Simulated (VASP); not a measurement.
# HoN (F-43m) in VASP: a series of runs

HoN is run at these levels: PBE+U; tasks: single point.

Everything below comes from runs of VASP 6.6.1. Logs are shortened: lines on timing, memory, paths and dates and some standing lists are left out, and cuts for length are marked.

## 1. The cell of the first run

It takes space group F-43m (No. 216, cubic). The conventional cell has a = 5.378 Å, b = 5.378 Å, c = 5.378 Å, α = 90.00°, β = 90.00°, γ = 90.00°. Ho (site symmetry -43m) has 4 N at 2.33 Å within 3.1 Å. N (site symmetry -43m) has 4 Ho at 2.33 Å within 3.1 Å.

## 2. Single point, PBE+U, collinear spin

Contents of INCAR:

```
ALGO = Normal
EDIFF = 1E-6
ENCUT = 600
GGA = PE
GGA_COMPAT = F
ISIF = 2
ISMEAR = 0
ISPIN = 2
LASPH = T
LCHARG = T
LDAU = T
LDAUJ = 0 0
LDAUL = 3 -1
LDAUPRINT = 1
LDAUTYPE = 2
LDAUU = 3 0
LELF = T
LMAXMIX = 6
LORBIT = 11
LREAL = F
LVHAR = T
LWAVE = F
MAGMOM = 2.34 -0.16
NBANDS = 24
NELM = 200
PREC = Accurate
SIGMA = 0.05
```

Contents of KPOINTS:

```
k-points
0
Gamma
  6 6 6
```

Contents of POSCAR:

```
HoN
1.0
    0.0000000000      2.6889056200      2.6889056200
    2.6889056200      0.0000000000      2.6889056200
    2.6889056200      2.6889056200      0.0000000000
Ho N
1 1
Direct
    0.0000000000      0.0000000000      0.0000000000
    0.2500000000      0.2500000000      0.2500000000
```

Potentials or basis: VASP PAW PBE potentials, release 64 (Ho, N).

Run with:

```sh
> cat potpaw_PBE.64/Ho/POTCAR potpaw_PBE.64/N/POTCAR > POTCAR
> mpirun -np 1 vasp_std > vasp.out
```

OUTCAR:

```text
EDIFF = 1E-6
   ENCUT = 600
   GGA = PE
   ISIF = 2
   ISMEAR = 0
   ISPIN = 2
   LASPH = T
   LORBIT = 11
   LREAL = F
   NELM = 200
   PREC = Accurate

 ion  position               nearest neighbor table
   1  0.000  0.000  0.000-   2 2.33   2 2.33   2 2.33   2 2.33
   2  0.250  0.250  0.250-   1 2.33   1 2.33   1 2.33   1 2.33

  LATTYP: Found a face centered cubic cell.
 ALAT       =     5.3778112400

  Lattice vectors:

 A1 = (   0.0000000000,   2.6889056200,   2.6889056200)
 A2 = (   2.6889056200,   0.0000000000,   2.6889056200)
 A3 = (   2.6889056200,   2.6889056200,   0.0000000000)

Analysis of symmetry for initial positions (statically):
=====================================================================
 Subroutine PRICEL returns:
 Original cell was already a primitive cell.

 Routine SETGRP: Setting up the symmetry group for a
 face centered cubic supercell.

 Subroutine GETGRP returns: Found 24 space group operations
 (whereof 24 operations were pure point group operations)
 out of a pool of 48 trial point group operations.

The static configuration has the point symmetry T_d .

Analysis of symmetry for dynamics (positions and initial velocities):
=====================================================================
 Subroutine PRICEL returns:
 Original cell was already a primitive cell.

 Routine SETGRP: Setting up the symmetry group for a
 face centered cubic supercell.

 Subroutine GETGRP returns: Found 24 space group operations
 (whereof 24 operations were pure point group operations)
 out of a pool of 48 trial point group operations.

The dynamic configuration has the point symmetry T_d .

Analysis of structural, dynamic, and magnetic symmetry:
=====================================================================
 Subroutine PRICEL returns:
 Original cell was already a primitive cell.

 Routine SETGRP: Setting up the symmetry group for a
 face centered cubic supercell.

 Subroutine GETGRP returns: Found 24 space group operations
 (whereof 24 operations were pure point group operations)
 out of a pool of 48 trial point group operations.

The overall configuration has the point symmetry T_d .

 Subroutine INISYM returns: Found 24 space group operations
 (whereof 24 operations are pure point group operations),
 and found     1 'primitive' translations

----------------------------------------------------------------------------------------

                                     Primitive cell

  volume of cell :      38.8827

  direct lattice vectors                    reciprocal lattice vectors
     0.000000000  2.688905620  2.688905620    -0.185949256  0.185949256  0.185949256
     2.688905620  0.000000000  2.688905620     0.185949256 -0.185949256  0.185949256
     2.688905620  2.688905620  0.000000000     0.185949256  0.185949256 -0.185949256

[... 113 lines left out ...]
 maximum number of plane-waves:      1313
   NGX = 15   NGY = 15   NGZ = 15

atom =   1  type =  1  l = 3

 onsite density matrix

spin component  1

  0.9934  0.0000 -0.0010 -0.0000 -0.0000 -0.0000  0.0000
  0.0000  0.9884 -0.0000 -0.0000  0.0000 -0.0000 -0.0000
 -0.0010 -0.0000  0.9939 -0.0000 -0.0000 -0.0000  0.0000
 -0.0000 -0.0000 -0.0000  0.9926 -0.0000  0.0000  0.0000
 -0.0000  0.0000 -0.0000 -0.0000  0.9939 -0.0000  0.0010
 -0.0000 -0.0000 -0.0000  0.0000 -0.0000  0.9946 -0.0000
  0.0000 -0.0000  0.0000  0.0000  0.0010 -0.0000  0.9934

spin component  2

  0.4572  0.0000  0.3466 -0.0000 -0.0000  0.0000 -0.0000
  0.0000  0.9778 -0.0000 -0.0000  0.0000  0.0000 -0.0000
  0.3466 -0.0000  0.2782 -0.0000  0.0000 -0.0000 -0.0000
 -0.0000 -0.0000 -0.0000  0.7257 -0.0000 -0.0000  0.0000
 -0.0000  0.0000  0.0000 -0.0000  0.2782 -0.0000 -0.3466
  0.0000  0.0000 -0.0000 -0.0000 -0.0000  0.0097  0.0000
 -0.0000 -0.0000 -0.0000  0.0000 -0.3466  0.0000  0.4572

 occupancies and eigenvectors

  o =  0.0097  v =  0.0000  0.0000  0.0000  0.0000  0.0000  0.0000  0.0000  0.0000  0.0000 -0.0000  0.0000 -0.7906  0.0052 -0.6124      0.0000  0.0000  0.0000  0.0000  0.0000  0.0000  0.0000  0.0000  0.0000  0.0000  0.0000  0.0000  0.0000  0.0000
  o =  0.0097  v =  0.0000  0.0000  0.0000  0.0000  0.0000  0.0000  0.0000 -0.6124  0.0000  0.7906 -0.0000 -0.0000  0.0000 -0.0000      0.0000  0.0000  0.0000  0.0000  0.0000  0.0000  0.0000  0.0000  0.0000  0.0000  0.0000  0.0000  0.0000  0.0000
  o =  0.0097  v =  0.0000  0.0000  0.0000  0.0000  0.0000  0.0000  0.0000  0.0000 -0.0000 -0.0000 -0.0000 -0.0041 -1.0000 -0.0032      0.0000  0.0000  0.0000  0.0000  0.0000  0.0000  0.0000  0.0000  0.0000  0.0000  0.0000  0.0000  0.0000  0.0000
  o =  0.7257  v =  0.0000  0.0000  0.0000  0.0000  0.0000  0.0000  0.0000  0.0000 -0.0000  0.0000  1.0000 -0.0025 -0.0000  0.0033      0.0000  0.0000  0.0000  0.0000  0.0000  0.0000  0.0000  0.0000  0.0000  0.0000  0.0000  0.0000  0.0000  0.0000
  o =  0.7257  v =  0.0000  0.0000  0.0000  0.0000  0.0000  0.0000  0.0000 -0.7906  0.0000 -0.6124  0.0000  0.0000 -0.0000  0.0000      0.0000  0.0000  0.0000  0.0000  0.0000  0.0000  0.0000  0.0000  0.0000  0.0000  0.0000  0.0000  0.0000  0.0000
  o =  0.7257  v =  0.0000  0.0000  0.0000  0.0000  0.0000  0.0000  0.0000  0.0000 -0.0000 -0.0000  0.0041  0.6124 -0.0000 -0.7906      0.0000  0.0000  0.0000  0.0000  0.0000  0.0000  0.0000  0.0000  0.0000  0.0000  0.0000  0.0000  0.0000  0.0000
  o =  0.9778  v =  0.0000  0.0000  0.0000  0.0000  0.0000  0.0000  0.0000  0.0000  1.0000 -0.0000  0.0000 -0.0000  0.0000 -0.0000      0.0000  0.0000  0.0000  0.0000  0.0000  0.0000  0.0000  0.0000  0.0000  0.0000  0.0000  0.0000  0.0000  0.0000
  o =  0.9884  v = -0.0000 -1.0000 -0.0000  0.0000  0.0000  0.0000 -0.0000  0.0000  0.0000  0.0000  0.0000  0.0000  0.0000  0.0000      0.0000  0.0000  0.0000  0.0000  0.0000  0.0000  0.0000  0.0000  0.0000  0.0000  0.0000  0.0000  0.0000  0.0000
  o =  0.9926  v = -0.0002 -0.0000 -0.0002 -1.0000 -0.0005  0.0000  0.0007  0.0000  0.0000  0.0000  0.0000  0.0000  0.0000  0.0000      0.0000  0.0000  0.0000  0.0000  0.0000  0.0000  0.0000  0.0000  0.0000  0.0000  0.0000  0.0000  0.0000  0.0000
  o =  0.9926  v =  0.0005  0.0000  0.0004 -0.0008  0.6124  0.0000 -0.7906  0.0000  0.0000  0.0000  0.0000  0.0000  0.0000  0.0000      0.0000  0.0000  0.0000  0.0000  0.0000  0.0000  0.0000  0.0000  0.0000  0.0000  0.0000  0.0000  0.0000  0.0000
  o =  0.9926  v =  0.7906 -0.0000  0.6124 -0.0003 -0.0004  0.0000  0.0005  0.0000  0.0000  0.0000  0.0000  0.0000  0.0000  0.0000      0.0000  0.0000  0.0000  0.0000  0.0000  0.0000  0.0000  0.0000  0.0000  0.0000  0.0000  0.0000  0.0000  0.0000
  o =  0.9946  v = -0.0000  0.0000  0.0000  0.0000  0.0014  1.0000  0.0011  0.0000  0.0000  0.0000  0.0000  0.0000  0.0000  0.0000      0.0000  0.0000  0.0000  0.0000  0.0000  0.0000  0.0000  0.0000  0.0000  0.0000  0.0000  0.0000  0.0000  0.0000
  o =  0.9946  v = -0.6124 -0.0000  0.7906 -0.0000  0.0002 -0.0000  0.0002  0.0000  0.0000  0.0000  0.0000  0.0000  0.0000  0.0000      0.0000  0.0000  0.0000  0.0000  0.0000  0.0000  0.0000  0.0000  0.0000  0.0000  0.0000  0.0000  0.0000  0.0000
  o =  0.9946  v =  0.0002  0.0000 -0.0002  0.0000  0.7906 -0.0018  0.6124  0.0000  0.0000  0.0000  0.0000  0.0000  0.0000  0.0000      0.0000  0.0000  0.0000  0.0000  0.0000  0.0000  0.0000  0.0000  0.0000  0.0000  0.0000  0.0000  0.0000  0.0000

 number of electron      26.0000010 magnetization       3.9994602

 Free energy of the ion-electron system (eV)
  ---------------------------------------------------
  ext. energy  EPLUGINS =         0.00000000
  ---------------------------------------------------
  free energy    TOTEN  =       -16.00624582 eV

  energy without entropy =      -15.98912491  energy(sigma->0) =      -15.99768536

 E-fermi :   1.3303     XC(G=0): -10.1133

 val. band max:        1.3174584694   @ k =   0.0000   0.0000   0.0000
 cond. band min:       1.3311640085   @ k =   0.5000   0.0000   0.0000
 fundamental gap:      0.0137055391
 Fermi energy:         1.3303425621

 spin component 1

 k-point     1 :       0.0000    0.0000    0.0000
  band No.  band energies     occupation
      1     -45.6906      1.00000
      2     -20.3860      1.00000
      3     -20.3860      1.00000
      4     -20.3860      1.00000
      5     -10.9458      1.00000
      6      -2.6993      1.00000
[... 421 lines left out ...]
     23      14.2424      0.00000
     24      14.8835      0.00000
 Fermi energy:         1.3303425621

 spin component 2

 k-point     1 :       0.0000    0.0000    0.0000
  band No.  band energies     occupation
      1     -43.9986      1.00000
      2     -19.1859      1.00000
      3     -19.1858      1.00000
      4     -19.1858      1.00000
      5     -10.6985      1.00000
      6      -0.2616      1.00000
[... 421 lines left out ...]
     23      14.5808      0.00000
     24      15.3366      0.00000

------------------------ aborting loop because EDIFF is reached ----------------------------------------

  FORCE on cell =-STRESS in cart. coord.  units (eV):
  Direction    XX          YY          ZZ          XY          YZ          ZX
  --------------------------------------------------------------------------------------
  -------------------------------------------------------------------------------------
  Total       -1.4070245     -1.4070245     -1.4070245      0.0000000      0.0000000      0.0000000
  in kB      -57.9769785    -57.9769785    -57.9769785      0.0000000      0.0000000      0.0000000
  external PRESSURE =     -57.9769785 kB  Pullay stress =       0.0000000 kB

 VOLUME and BASIS-vectors are now :
 -----------------------------------------------------------------------------
  energy-cutoff  :      600.00
  volume of cell :       38.88
      direct lattice vectors                 reciprocal lattice vectors
     0.000000000  2.688905620  2.688905620    -0.185949256  0.185949256  0.185949256
     2.688905620  0.000000000  2.688905620     0.185949256 -0.185949256  0.185949256
     2.688905620  2.688905620  0.000000000     0.185949256  0.185949256 -0.185949256

 POSITION                                       TOTAL-FORCE (eV/Angst)
 -----------------------------------------------------------------------------------
      0.00000      0.00000      0.00000         0.000000      0.000000      0.000000
      1.34445      1.34445      1.34445        -0.000000     -0.000000     -0.000000
 -----------------------------------------------------------------------------------
    total drift:                                0.000000      0.000000      0.000000

  FREE ENERGIE OF THE ION-ELECTRON SYSTEM (eV)
  ---------------------------------------------------
  free  energy   TOTEN  =       -16.0062458162 eV

  energy  without entropy=      -15.9891249073  energy(sigma->0) =      -15.99768536

 total charge

# of ion       s       p       d       f       tot
--------------------------------------------------
    1        2.081   5.760   0.526  10.125  18.492
    2        1.256   2.369   0.000   0.000   3.624
--------------------------------------------------
tot          3.337   8.129   0.526  10.125  22.116

 magnetization (x)

# of ion       s       p       d       f       tot
--------------------------------------------------
    1        0.002  -0.024   0.032   3.765   3.775
    2        0.000   0.111   0.000   0.000   0.111
--------------------------------------------------
tot          0.002   0.087   0.032   3.765   3.887
```

Wall time 75 s (1 thread of Intel Xeon 8481C, shared host); peak memory 0.22 GiB.

What came out:

```yaml
Free_energy: -16.0062 eV
Pressure: -5.8 GPa
Band_gap_on_the_k_mesh: zero (filled and empty bands overlap)
Net_moment: 4.00 μB per cell
Site_moments: Ho +3.77; N +0.11 μB
Valence_electrons_inside_the_program's_atomic_spheres: Ho 18.49; N 3.62
```

Eigenvalues of the final occupation matrices:
| site | spin | trace | eigenvalues |
| --- | --- | --- | --- |
| site 1 f | 1 | 6.95 | 0.99 0.99 0.99 0.99 0.99 0.99 0.99 |
| site 1 f | 2 | 3.18 | 0.01 0.01 0.01 0.73 0.73 0.73 0.98 |

Caveat: the magnetic or orbital state may not be the lowest; the cell stands under tension; spin-orbit coupling is left out, which moves the levels of the heavy elements.

## 3. Single point, PBE+U, collinear spin

Contents of INCAR:

```
SYSTEM = HoN
ALGO     = Normal         ! electronic algorithm
EDIFF    = 1E-6           ! SCF threshold, eV
ENCUT    = 600            ! plane-wave cutoff, eV
GGA      = PE             ! functional
GGA_COMPAT= .False.      
ISIF     = 2              ! what is computed and relaxed
ISMEAR   = 0              ! smearing method
ISPIN    = 2              ! spin polarisation
LASPH    = .True.         ! aspherical terms in the spheres
LCHARG   = .False.        ! write CHGCAR
LDAU     = .True.         ! DFT+U
LDAUJ    = 0 0          
LDAUL    = 3 -1           ! shell
LDAUPRINT= 1            
LDAUTYPE = 2            
LDAUU    = 3 0            ! U, eV
LMAXMIX  = 6              ! l up to which the mixer works
LORBIT   = 11             ! projections on sites
LREAL    = .False.        ! projectors in reciprocal space
LWAVE    = .False.        ! write WAVECAR
MAGMOM   = 4.33 -0.05     ! initial moments
NBANDS   = 24             ! bands
NELM     = 200            ! most SCF steps
PREC     = Accurate       ! precision mode
SIGMA    = 0.05           ! smearing width, eV
```

Contents of KPOINTS:

```
k-points
0
Gamma
  6 6 6
  0 0 0
```

POSCAR is that of step 2.

Potentials or basis: VASP PAW PBE potentials, release 64 (Ho, N).

Run with:

```sh
> cat potpaw_PBE.64/Ho/POTCAR potpaw_PBE.64/N/POTCAR > POTCAR
> mpirun -np 1 vasp_std > vasp.out
```

OUTCAR:

```text
SYSTEM = HoN
   EDIFF = 1E-6
   ENCUT = 600
   GGA = PE
   ISIF = 2
   ISMEAR = 0
   ISPIN = 2
   LASPH = .True.
   LORBIT = 11
   LREAL = .False.
   NELM = 200
   PREC = Accurate

 ion  position               nearest neighbor table
   1  0.000  0.000  0.000-   2 2.33   2 2.33   2 2.33   2 2.33
   2  0.250  0.250  0.250-   1 2.33   1 2.33   1 2.33   1 2.33

  LATTYP: Found a face centered cubic cell.
 ALAT       =     5.3778112400

  Lattice vectors:

 A1 = (   0.0000000000,   2.6889056200,   2.6889056200)
 A2 = (   2.6889056200,   0.0000000000,   2.6889056200)
 A3 = (   2.6889056200,   2.6889056200,   0.0000000000)

Analysis of symmetry for initial positions (statically):
=====================================================================
 Subroutine PRICEL returns:
 Original cell was already a primitive cell.

 Routine SETGRP: Setting up the symmetry group for a
 face centered cubic supercell.

[... 667 lines left out ...]
      4     -20.1870      1.00000
      5     -10.6857      1.00000
      6      -2.5846      1.00000
[... 421 lines left out ...]
     23      14.3390      0.00000
     24      15.0009      0.00000

------------------------ aborting loop because EDIFF is reached ----------------------------------------

  FORCE on cell =-STRESS in cart. coord.  units (eV):
  Direction    XX          YY          ZZ          XY          YZ          ZX
  --------------------------------------------------------------------------------------
  -------------------------------------------------------------------------------------
  Total       -1.4327561     -1.4327561     -1.4327561     -0.0000000      0.0000000      0.0000000
  in kB      -59.0372562    -59.0372562    -59.0372562     -0.0000000      0.0000000      0.0000000
  external PRESSURE =     -59.0372562 kB  Pullay stress =       0.0000000 kB

 VOLUME and BASIS-vectors are now :
 -----------------------------------------------------------------------------
  energy-cutoff  :      600.00
  volume of cell :       38.88
      direct lattice vectors                 reciprocal lattice vectors
     0.000000000  2.688905620  2.688905620    -0.185949256  0.185949256  0.185949256
     2.688905620  0.000000000  2.688905620     0.185949256 -0.185949256  0.185949256
     2.688905620  2.688905620  0.000000000     0.185949256  0.185949256 -0.185949256

 POSITION                                       TOTAL-FORCE (eV/Angst)
 -----------------------------------------------------------------------------------
      0.00000      0.00000      0.00000         0.000000     -0.000000     -0.000000
      1.34445      1.34445      1.34445        -0.000000      0.000000      0.000000
 -----------------------------------------------------------------------------------
    total drift:                                0.000000      0.000000      0.000000

  FREE ENERGIE OF THE ION-ELECTRON SYSTEM (eV)
  ---------------------------------------------------
  free  energy   TOTEN  =       -15.2606571450 eV

  energy  without entropy=      -15.2584142653  energy(sigma->0) =      -15.25953571

 total charge

# of ion       s       p       d       f       tot
--------------------------------------------------
    1        2.077   5.754   0.546  10.104  18.481
    2        1.254   2.375   0.000   0.000   3.629
--------------------------------------------------
tot          3.330   8.129   0.546  10.104  22.110

 magnetization (x)

# of ion       s       p       d       f       tot
--------------------------------------------------
    1        0.002   0.021  -0.013  -2.107  -2.098
    2        0.003   0.069   0.000   0.000   0.073
--------------------------------------------------
tot          0.005   0.090  -0.013  -2.107  -2.025
```

OSZICAR:

```text
N       E                     dE             d eps       ncg     rms          rms(c)
DAV:   1     0.167391356321E+03    0.16739E+03   -0.10168E+04  2176   0.650E+03
DAV:   2     0.541866918058E+01   -0.16197E+03   -0.14227E+03  2176   0.616E+02
DAV:   3    -0.147318470045E+02   -0.20151E+02   -0.19710E+02  1992   0.120E+02
DAV:   4    -0.173610850109E+02   -0.26292E+01   -0.25967E+01  2872   0.303E+01
[... 13 lines left out ...]
DAV: 118    -0.152606629222E+02    0.68975E-05   -0.15830E-05  1936   0.226E-01    0.611E-02
DAV: 119    -0.152606565678E+02    0.63544E-05   -0.23885E-05  1976   0.257E-01    0.362E-02
DAV: 120    -0.152606572695E+02   -0.70169E-06   -0.14460E-05  2912   0.151E-01    0.175E-02
DAV: 121    -0.152606571450E+02    0.12447E-06   -0.24896E-06  1304   0.509E-02
   1 F= -.15260657E+02 E0= -.15259536E+02  d E =-.224288E-02  mag=    -2.0018
```

Wall time 10 min (1 thread of Intel Xeon (Emerald Rapids), shared host); peak memory 0.22 GiB.

What came out:

```
Free energy                                           : -15.2607 eV
Pressure                                              : -5.9 GPa
Band gap on the k mesh                                : zero (filled and empty bands overlap)
Net moment                                            : -2.00 μB per cell
Site moments                                          : Ho -2.10; N +0.07 μB
Valence electrons inside the program's atomic spheres : Ho 18.48; N 3.63
```

Levels at points of the mesh, in eV from the Fermi level:
Spin up:
```csv
k point,band 10,band 11,band 12,band 13,band 14,band 15
"(0.00, 0.00, 0.00)",-0.94,-0.94,-0.94,1.99,2.50,2.50
"(0.50, 0.00, 0.00)",-1.44,-0.76,-0.76,2.41,2.41,2.50
"(0.50, 0.50, 0.00)",-1.42,-0.10,-0.10,2.37,2.58,2.58
```
Spin down:
| k point | band 11 | band 12 | band 13 | band 14 | band 15 | band 16 | band 17 | band 18 |
| --- | --- | --- | --- | --- | --- | --- | --- | --- |
| (0.00, 0.00, 0.00) | -2.57 | -1.15 | -1.15 | -1.15 | -0.16 | 2.30 | 5.86 | 5.86 |
| (0.50, 0.00, 0.00) | -2.42 | -1.57 | -0.75 | -0.75 | 0.10 | 4.65 | 6.08 | 6.08 |
| (0.50, 0.50, 0.00) | -2.39 | -2.35 | 0.13 | 0.13 | 0.14 | 2.56 | 5.29 | 7.49 |

Eigenvalues of the final occupation matrices:
| site | spin | trace | eigenvalues |
| --- | --- | --- | --- |
| site 1 f | 1 | 4.00 | 0.02 0.02 0.02 0.99 0.99 0.99 0.99 |
| site 1 f | 2 | 6.11 | 0.16 0.99 0.99 0.99 0.99 0.99 0.99 |

Caveat: the magnetic or orbital state may not be the lowest; the cell stands under tension; spin-orbit coupling is left out, which moves the levels of the heavy elements.

The gap in the log of VASP goes by the Fermi energy; the results here count the filled bands.